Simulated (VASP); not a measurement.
VASP runs on PIr (space group I4_1md) share one base input (PBE GGA, plane waves, VASP's PBE PAW potentials (set 64)) and change the settings named in each case.

File KPOINTS:
```
Regular mesh
0
G
  8 8 8
0 0 0
```

**POSCAR**
```
PIr
5.2969380
 -0.2953766874   0.2953766874   1.0000000000
  0.2953766874  -0.2953766874   1.0000000000
  0.2953766874   0.2953766874  -1.0000000000
Ir P
2 2
direct
  0.7500000000   0.7500000000   0.0000000000
  0.5000000000   0.0000000000   0.5000000000
  0.1660000000   0.1660000000   0.0000000000
  0.9160000000   0.4160000000   0.5000000000
```

INCAR:
```
! general
SYSTEM =PIr
PREC   =Accurate
ENCUT  =300
LREAL  =F
LASPH  =T

! electronic loop
EDIFF  =1E-6
NELM   =100
ALGO   =Normal
LMAXMIX=6

! smearing
ISMEAR =-1
SIGMA  =0.1

! functional
GGA    =PE

! ions
ISIF   =2

! output
LWAVE  =F
LCHARG =F
```

POTCAR, in this order: Ir P (PBE.64 set). Program: vasp_std.

```tsv
change	E(σ→0) (eV/atom)	pressure (GPa)	largest force (eV/Å)	−TS (eV)
base run	-6.9076	36.01	0.084	-0.0801
GGA = PS	-7.6910	___	___	___
GGA_COMPAT = .FALSE., LNONCOLLINEAR = .TRUE., LSORBIT = .TRUE., MAGMOM = 0.0 0.0 0.0 0.0 0.0 0.0 0.0 0.0 0.0 0.0 0.0 0.0, program vasp_ncl	-7.0992	36.95	0.086	-0.0706
KPOINTS 5×5×5 Γ-centred mesh	-6.9118	35.97	0.022	-0.0727
```

Some entries are withheld; supply them.

- GGA = PS, pressure (GPa): 28.38
- GGA = PS, largest force (eV/Å): 0.076
- GGA = PS, −TS (eV): -0.0799

Energies of different potentials or functionals have different zeros.  Unless said otherwise, spin-orbit coupling is left out, though it shifts the bands of the heavy elements here. At 300 eV the pressure can carry a Pulay error. The largest force and −TS are not shown to be converged with the k-mesh: from 5×5×5 to 8×8×8 the force goes from 0.022 to 0.084 eV/Å, so compare them between functionals only at the same mesh.

Left out are runs that ran out of time, are held back, or changed the cell or the kind of run, fixed moments of cells without a moment, rows past the twelfth, gaps on odd meshes, pressures of charged cells and columns that move by less than the noise.

The structure was generated: PIr was put into an ordered model structure, which need not be its known phase. The cell was not relaxed at this level, forces remain on its atoms.
